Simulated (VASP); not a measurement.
Level of theory: r2SCAN+rVV10, VASP's PBE PAW potentials (set 64) (plane waves; VASP).

The input files of a VASP run:

File POSCAR:
```
C
1
    1.2289055803    -2.1285264111    -0.0000000000
    1.2289055803     2.1285264111    -0.0000000000
    0.0000000000     0.0000000000     6.6417655372
C
4
Direct
  0.0000000000   0.0000000000   0.2500000000
  0.0000000000   0.0000000000   0.7500000000
  0.3333330000   0.6666670000   0.2500000000
  0.6666670000   0.3333330000   0.7500000000
```

KPOINTS:
```
Automatic mesh
0
Gamma
13 13 4
0 0 0
```

### INCAR
```
# general
SYSTEM   = C
PREC     = Accurate
ENCUT    = 520   # plane-wave cut-off (eV)
LREAL    = F   # projection in real space or not
LASPH    = T   # aspherical one-centre terms

# electronic loop
EDIFF    = 1E-6
NELM     = 100   # most electronic steps
ALGO     = Normal
LMIXTAU  = T

# smearing
ISMEAR   = 1   # Methfessel-Paxton
SIGMA    = 0.1   # width (eV)

# functional
METAGGA  = R2SCAN
LUSE_VDW = T
BPARAM   = 11.95
CPARAM   = 0.0093

# ions
IBRION   = 2   # conjugate gradients
NSW      = 60   # most ionic steps
ISIF     = 3   # ions, shape and volume
EDIFFG   = -0.02   # ionic stop

# output
LWAVE    = F
LCHARG   = F
```

POTCAR, in this order: C (PBE.64 set). Program: vasp_std.

Predict the energy per atom (σ→0).

```yaml
energy per atom (σ→0): -9.858 eV/atom
```

### OSZICAR
```
...
DAV:   1    -0.394331921466E+02   -0.60385E-04   -0.21690E-03  1560   0.399E-01    0.278E-02
DAV:   2    -0.394331536935E+02    0.38453E-04   -0.48536E-05  1792   0.564E-02    0.165E-02
DAV:   3    -0.394331379195E+02    0.15774E-04   -0.52555E-05  1764   0.559E-02    0.334E-03
DAV:   4    -0.394331413474E+02   -0.34278E-05   -0.33782E-06  1700   0.220E-02    0.242E-03
DAV:   5    -0.394331403045E+02    0.10428E-05   -0.22093E-06  1556   0.191E-02    0.126E-03
DAV:   6    -0.394331429270E+02   -0.26225E-05   -0.10118E-06  1136   0.126E-02    0.392E-04
DAV:   7    -0.394331430314E+02   -0.10435E-06   -0.38074E-08   952   0.222E-03
   3 F= -.39433143E+02 E0= -.39433171E+02  d E =-.712617E-04
```

The compound is C in the graphite structure. This run relaxes it. Symmetry was kept, so distortions that lower it aren't found. The start is the result of an earlier pass.
